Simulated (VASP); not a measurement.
Calculation: PBE GGA with D3 dispersion (Becke-Johnson damping), VASP's PBE PAW potentials (set 64) (plane waves; VASP).

Input for VASP

### INCAR
```
IVDW = 12   ! D3, Becke-Johnson
SYSTEM = CsCl
LWAVE = .FALSE.
LASPH = .TRUE.   ! aspherical one-centre terms
ICHARG = 11
LCHARG = .FALSE.
ISMEAR = 0   ! Gaussian
NELM = 100
LREAL = .FALSE.
GGA = PE
ENCUT = 400   ! plane-wave cut-off (eV)
ALGO = Normal   ! blocked Davidson
SIGMA = 0.05
EDIFF = 1E-7   ! SCF stop (eV)
LORBIT = 11   ! lm-projected
LMAXMIX = 4
PREC = Accurate
```

**POSCAR**
```
CsCl
1
   -0.0000000000     3.4869352677     3.4869352677
    3.4869352677     0.0000000000     3.4869352677
    3.4869352677     3.4869352677     0.0000000000
Cs Cl
1 1
Direct
  0.0000000000   0.0000000000   0.0000000000
  0.5000000000   0.5000000000   0.5000000000
```

### KPOINTS
```
k-points along high-symmetry lines
15
Line-mode
Reciprocal
  0.000000   0.000000   0.000000 ! GAMMA
  0.500000   0.000000   0.500000 ! X

  0.500000   0.000000   0.500000 ! X
  0.625000   0.250000   0.625000 ! U

  0.375000   0.375000   0.750000 ! K
  0.000000   0.000000   0.000000 ! GAMMA

  0.000000   0.000000   0.000000 ! GAMMA
  0.500000   0.500000   0.500000 ! L

  0.500000   0.500000   0.500000 ! L
  0.500000   0.250000   0.750000 ! W

  0.500000   0.250000   0.750000 ! W
  0.500000   0.000000   0.500000 ! X
```

POTCAR, in this order: Cs_sv Cl (PBE.64 set). Program: vasp_std. Read from the step before: CHGCAR.

What VASP printed:

File OSZICAR:
```
       N       E                     dE             d eps       ncg     rms          rms(c)
DAV:   1     0.901317744346E+02    0.90132E+02   -0.57478E+03  2160   0.913E+02
DAV:   2     0.806452503737E+00   -0.89325E+02   -0.82499E+02  3380   0.170E+02
DAV:   3    -0.614078638531E+01   -0.69472E+01   -0.69195E+01  2700   0.546E+01
DAV:   4    -0.622698129979E+01   -0.86195E-01   -0.86113E-01  2676   0.733E+00
DAV:   5    -0.622844892416E+01   -0.14676E-02   -0.14675E-02  2756   0.906E-01
DAV:   6    -0.622848717446E+01   -0.38250E-04   -0.38243E-04  2672   0.141E-01
DAV:   7    -0.622848856445E+01   -0.13900E-05   -0.13900E-05  2788   0.245E-02
DAV:   8    -0.622848862115E+01   -0.56700E-07   -0.56689E-07  2536   0.452E-03
   1 F= -.65607158E+01 E0= -.65607158E+01  d E =-.769854E-17
```

### OUTCAR
```
 val. band max:       -1.5081052531   @ k =   0.5000   0.0000   0.5000

 cond. band min:       3.4429566507   @ k =   0.0000   0.0000   0.0000



 k-point     1 :       0.0000    0.0000    0.0000
  band No.  band energies     occupation
      1     -20.4317      2.00000
      2     -13.4093      2.00000
      3      -7.1480      2.00000
      4      -7.1480      2.00000
      5      -7.1480      2.00000
      6      -1.5317      2.00000
      7      -1.5317      2.00000
      8      -1.5317      2.00000
      9       3.4430      0.00000
     10       5.5251      0.00000
     11       5.5251      0.00000
     12       5.5251      0.00000

 k-point     2 :       0.0357    0.0000    0.0357
  band No.  band energies     occupation
      1     -20.4311      2.00000
      2     -13.4103      2.00000
      3      -7.1502      2.00000
      4      -7.1502      2.00000
      5      -7.1461      2.00000
      6      -1.5565      2.00000
      7      -1.5323      2.00000
      8      -1.5323      2.00000
      9       3.4806      0.00000
     10       5.4916      0.00000
     11       5.5557      0.00000
     12       5.5557      0.00000

 k-point     3 :       0.0714    0.0000    0.0714
  band No.  band energies     occupation
      1     -20.4293      2.00000
      2     -13.4133      2.00000
      3      -7.1566      2.00000
      4      -7.1566      2.00000
      5      -7.1417      2.00000
      6      -1.6242      2.00000
      7      -1.5341      2.00000
      8      -1.5341      2.00000
      9       3.5874      0.00000
     10       5.3975      0.00000
     11       5.6466      0.00000
     12       5.6466      0.00000

 k-point     4 :       0.1071    0.0000    0.1071
  band No.  band energies     occupation
      1     -20.4265      2.00000
      2     -13.4177      2.00000
      3      -7.1669      2.00000
      4      -7.1669      2.00000
      5      -7.1380      2.00000
      6      -1.7174      2.00000
      7      -1.5364      2.00000
...
```

The density is held fixed in this step, so its total energy and stress have no physical meaning. Unless said otherwise, spin-orbit coupling is left out, though it shifts the bands of the heavy elements here.

The structure comes from a measured CsCl entry (Fm-3m) of the Crystallography Open Database, whose conditions weren't checked. It was relaxed first.
